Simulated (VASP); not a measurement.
# TePd (zincblende type) (F-43m) in VASP: a series of runs

Aim: see how the results for TePd (zincblende type) move with the level of theory and the settings. Levels: PBEsol, PBE+U. Tasks: single point.

Everything below comes from runs of VASP 6.6.1. Logs are shortened: lines on timing, memory, paths and dates and some standing lists are left out, and cuts for length are marked.

## Step 1: The cell of the first run

Symmetry: F-43m, No. 216, cubic system. The conventional cell has a = 5.969 Å, b = 5.969 Å, c = 5.969 Å, α = 90.00°, β = 90.00°, γ = 90.00°. Pd (site symmetry -43m) has 4 Te at 2.58 Å within 3.4 Å. Te (site symmetry -43m) has 4 Pd at 2.58 Å within 3.4 Å.

## Step 2: Single point, PBEsol (26.58 Å³/atom)

Input file INCAR:

```
SYSTEM = TePd
PREC     = Accurate       ! precision mode
ENCUT    = 500            ! plane-wave cutoff, eV
EDIFF    = 1E-6           ! SCF threshold, eV
ISMEAR   = -1             ! smearing method
SIGMA    = 0.08           ! smearing width, eV
LREAL    = .False.        ! projectors in reciprocal space
LASPH    = .True.         ! aspherical terms in the spheres
NELM     = 120            ! most SCF steps
ALGO     = Normal         ! electronic algorithm
ISIF     = 2              ! what is computed and relaxed
LWAVE    = .False.        ! write WAVECAR
LCHARG   = .True.         ! write CHGCAR
GGA      = PS             ! functional
LELF     = .True.         ! ELF
LVHAR    = .True.       
NBANDS   = 15             ! bands
GGA_COMPAT= .False.
```

Input file KPOINTS:

```
Automatic mesh
0
Gamma
  11 11 11
  0 0 0
```

Input file POSCAR:

```
TePd
1.0
    0.0000000000      2.9845072184      2.9845072184
    2.9845072184      0.0000000000      2.9845072184
    2.9845072184      2.9845072184      0.0000000000
Pd Te
1 1
Direct
    0.0000000000      0.0000000000      0.0000000000
    0.2500000000      0.2500000000      0.2500000000
```

Potentials or basis: VASP PAW PBE potentials, release 64 (Pd, Te).

Launch:

```
$ cat potpaw_PBE.64/Pd/POTCAR potpaw_PBE.64/Te/POTCAR > POTCAR
$ mpirun -np 1 vasp_std > vasp.out
```

OUTCAR:

```text
SYSTEM = TePd
   PREC = Accurate
   ENCUT = 500
   EDIFF = 1E-6
   ISMEAR = -1
   LREAL = .False.
   LASPH = .True.
   NELM = 120
   ISIF = 2
   GGA = PS

 ion  position               nearest neighbor table
   1  0.000  0.000  0.000-   2 2.58   2 2.58   2 2.58   2 2.58
   2  0.250  0.250  0.250-   1 2.58   1 2.58   1 2.58   1 2.58

  LATTYP: Found a face centered cubic cell.
 ALAT       =     5.9690144368

  Lattice vectors:

 A1 = (   0.0000000000,   2.9845072184,   2.9845072184)
 A2 = (   2.9845072184,   0.0000000000,   2.9845072184)
 A3 = (   2.9845072184,   2.9845072184,   0.0000000000)

Analysis of symmetry for initial positions (statically):
=====================================================================
 Subroutine PRICEL returns:
 Original cell was already a primitive cell.

 Routine SETGRP: Setting up the symmetry group for a
 face centered cubic supercell.

 Subroutine GETGRP returns: Found 24 space group operations
 (whereof 24 operations were pure point group operations)
 out of a pool of 48 trial point group operations.

The static configuration has the point symmetry T_d .

Analysis of symmetry for dynamics (positions and initial velocities):
=====================================================================
 Subroutine PRICEL returns:
 Original cell was already a primitive cell.

 Routine SETGRP: Setting up the symmetry group for a
 face centered cubic supercell.

 Subroutine GETGRP returns: Found 24 space group operations
 (whereof 24 operations were pure point group operations)
 out of a pool of 48 trial point group operations.

The dynamic configuration has the point symmetry T_d .

 Subroutine INISYM returns: Found 24 space group operations
 (whereof 24 operations are pure point group operations),
 and found     1 'primitive' translations

----------------------------------------------------------------------------------------

                                     Primitive cell

  volume of cell :      53.1677

  direct lattice vectors                    reciprocal lattice vectors
     0.000000000  2.984507218  2.984507218    -0.167531845  0.167531845  0.167531845
     2.984507218  0.000000000  2.984507218     0.167531845 -0.167531845  0.167531845
     2.984507218  2.984507218  0.000000000     0.167531845  0.167531845 -0.167531845

  length of vectors
     4.220730585  4.220730585  4.220730585     0.290173667  0.290173667  0.290173667

  position of ions in fractional coordinates (direct lattice)
     0.000000000  0.000000000  0.000000000
     0.250000000  0.250000000  0.250000000

[... 87 lines left out ...]
   NELECT =      16.0000    total number of electrons
   NUPDOWN=      -1.0000    fix difference up-down
   EMIN   =  10.00;   EMAX   =-10.00  energy-range for DOS
   EFERMI =   0.00;   METHOD = LEGACY
   ISMEAR =    -1;   SIGMA  =   0.08  broadening in eV -4-tet -1-fermi 0-gaus
   EFERMI_NEDOS =   21; number of points for ismear=-14 and -15
   IALGO  =     38    algorithm
   IMIX   =      4    mixing-type and parameters
     AMIX     =   0.40;   BMIX     =  1.00
     AMIX_MAG =   1.60;   BMIX_MAG =  1.00
  volume/ion in A,a.u.               =      26.58       179.40
  Fermi-wavevector in a.u.,A,eV,Ry     =   1.097065  2.073151 16.375301  1.203551
  Thomas-Fermi vector in A             =   2.233418
   LORBIT       =      0    0 simple, 1 ext, 2 COOP (PROOUT), +10 PAW based schemes
   GGA     = PS    functional components
   LHFCALC =     F    Hartree Fock is set to
   AEXX    =    0.0000 exact exchange contribution
   IVDW    =     0    specifies the selected vdW correction
   LEPSILON=     F    determine dielectric tensor
   LRPA    =     F    only Hartree local field effects (RPA)
 non-spin polarized calculation
  energy-cutoff  :      500.00
  volume of cell :       53.17
 maximum number of plane-waves:      1363
   NGX = 15   NGY = 15   NGZ = 15

 number of electron      15.9999996 magnetization

 Free energy of the ion-electron system (eV)
  ---------------------------------------------------
  ext. energy  EPLUGINS =         0.00000000
  ---------------------------------------------------
  free energy    TOTEN  =        -9.72644615 eV

  energy without entropy =       -9.69019951  energy(sigma->0) =       -9.70832283

 E-fermi :   5.8146     XC(G=0):  -9.9534

 val. band max:        5.7755427571   @ k =  -0.4545   0.2727   0.0909
 cond. band min:       5.8168048013   @ k =   0.4545   0.1818   0.0000
 fundamental gap:      0.0412620441
 Fermi energy:         5.8146373968

 k-point     1 :       0.0000    0.0000    0.0000
  band No.  band energies     occupation
      1      -6.4658      2.00000
      2       1.3318      2.00000
      3       1.3318      2.00000
      4       1.3318      2.00000
      5       3.0614      2.00000
      6       3.0614      2.00000
      7       8.1271      0.00000
      8       8.1271      0.00000
      9       8.1271      0.00000
     10       8.6960      0.00000
     11      11.9378      0.00000
     12      11.9378      0.00000
     13      11.9378      0.00000
     14      15.4528      0.00000
[... 401 lines left out ...]
      2       1.0758      2.00000
      3       1.4972      2.00000
      4       1.5366      2.00000
      5       2.9572      2.00000
      6       3.1178      2.00000
      7       5.2022      1.99905
      8       5.7687      1.27944
      9       7.3714      0.00000
     10      10.8314      0.00000
     11      12.1555      0.00000
     12      12.6298      0.00000
     13      12.8235      0.00000
     14      15.1077      0.00000
     15      17.3497      0.00000

 [... further k-points ...]

------------------------ aborting loop because EDIFF is reached ----------------------------------------

  FORCE on cell =-STRESS in cart. coord.  units (eV):
  Direction    XX          YY          ZZ          XY          YZ          ZX
  --------------------------------------------------------------------------------------
  -------------------------------------------------------------------------------------
  Total       -0.2987911     -0.2987911     -0.2987911      0.0000000      0.0000000      0.0000000
  in kB       -9.0038943     -9.0038943     -9.0038943      0.0000000      0.0000000      0.0000000
  external PRESSURE =      -9.0038943 kB  Pullay stress =       0.0000000 kB

 VOLUME and BASIS-vectors are now :
 -----------------------------------------------------------------------------
  energy-cutoff  :      500.00
  volume of cell :       53.17
      direct lattice vectors                 reciprocal lattice vectors
     0.000000000  2.984507218  2.984507218    -0.167531845  0.167531845  0.167531845
     2.984507218  0.000000000  2.984507218     0.167531845 -0.167531845  0.167531845
     2.984507218  2.984507218  0.000000000     0.167531845  0.167531845 -0.167531845

 POSITION                                       TOTAL-FORCE (eV/Angst)
 -----------------------------------------------------------------------------------
      0.00000      0.00000      0.00000         0.000000      0.000000      0.000000
      1.49225      1.49225      1.49225        -0.000000     -0.000000     -0.000000
 -----------------------------------------------------------------------------------
    total drift:                                0.000000      0.000000      0.000000

  FREE ENERGIE OF THE ION-ELECTRON SYSTEM (eV)
  ---------------------------------------------------
  free  energy   TOTEN  =        -9.7264461468 eV

  energy  without entropy=       -9.6901995136  energy(sigma->0) =       -9.70832283
```

Wall time 26 s (1 thread of Intel Xeon 8481C, shared host); peak memory 0.2 GiB.

What came out:

* Free energy: -9.7264 eV
* Pressure: -0.9 GPa
* Band gap on the k mesh: zero (bands 8 and 9 overlap by 3.42 eV)

Levels at points of the mesh, in eV from the Fermi level:
| k point | band 5 | band 6 | band 7 | band 8 | band 9 | band 10 | band 11 | band 12 |
| --- | --- | --- | --- | --- | --- | --- | --- | --- |
| (0.00, 0.00, 0.00) | -2.75 | -2.75 | 2.31 | 2.31 | 2.31 | 2.88 | 6.12 | 6.12 |

Caveat: the PAW data sets were made with another functional, which shifts forces and pressure a little; spin-orbit coupling is left out, which moves the levels of the heavy elements.

## Step 3: Single point, PBE+U

This run uses another cell than the first one, of 27.69 Å³/atom.

Input file INCAR:

```
PREC = Accurate ; ENCUT = 500
EDIFF = 1E-6 ; ISMEAR = 1
SIGMA = 0.15 ; LREAL = False
LASPH = True ; NELM = 200
ALGO = Normal ; ISIF = 2
LWAVE = False ; LCHARG = True
LMAXMIX = 4 ; LDAU = True
LDAUTYPE = 2 ; LDAUL = 2 -1
LDAUU = 1 0 ; LDAUJ = 0 0
LDAUPRINT = 1 ; GGA = PE
LELF = True ; LVHAR = True
NBANDS = 15 ; GGA_COMPAT = False
```

Input file KPOINTS:

```
regular mesh
0
Gamma
  11 11 11
```

Input file POSCAR:

```
TePd
1.0
    0.0000000000      3.0253959577      3.0253959577
    3.0253959577      0.0000000000      3.0253959577
    3.0253959577      3.0253959577      0.0000000000
Pd Te
1 1
Direct
    0.0000000000      0.0000000000      0.0000000000
    0.2500000000      0.2500000000      0.2500000000
```

Potentials or basis: VASP PAW PBE potentials, release 64 (Pd, Te).

Launch:

```
$ cat potpaw_PBE.64/Pd/POTCAR potpaw_PBE.64/Te/POTCAR > POTCAR
$ mpirun -np 1 vasp_std > vasp.out
```

It took 34 s on 1 thread of Intel Xeon 8481C, shared host; peak memory 0.2 GiB.

Results (log left out):

| Quantity | Value |
| --- | --- |
| Free energy | -8.0975 eV |
| Pressure | -0.7 GPa |
| Band gap on the k mesh | zero (bands 8 and 9 overlap by 3.16 eV) |

Levels at points of the mesh, in eV from the Fermi level:
```
           k point  band 5  band 6  band 7  band 8  band 9  band 10  band 11  band 12
(0.00, 0.00, 0.00)   -2.74   -2.74    2.15    2.15    2.15     2.94     6.23     6.23
```

Eigenvalues of the final occupation matrices:
| site | spin | trace | eigenvalues |
| --- | --- | --- | --- |
| site 1 d | 1 | 4.35 | 0.85 0.85 0.85 0.90 0.90 |
| site 1 d | 2 | 4.35 | 0.85 0.85 0.85 0.90 0.90 |

Caveat: spin-orbit coupling is left out, which moves the levels of the heavy elements; U without spin polarisation on a metal has little footing; the U is typed as a test and isn't derived for this compound.

The gap in the log of VASP goes by the Fermi energy; the results here count the filled bands.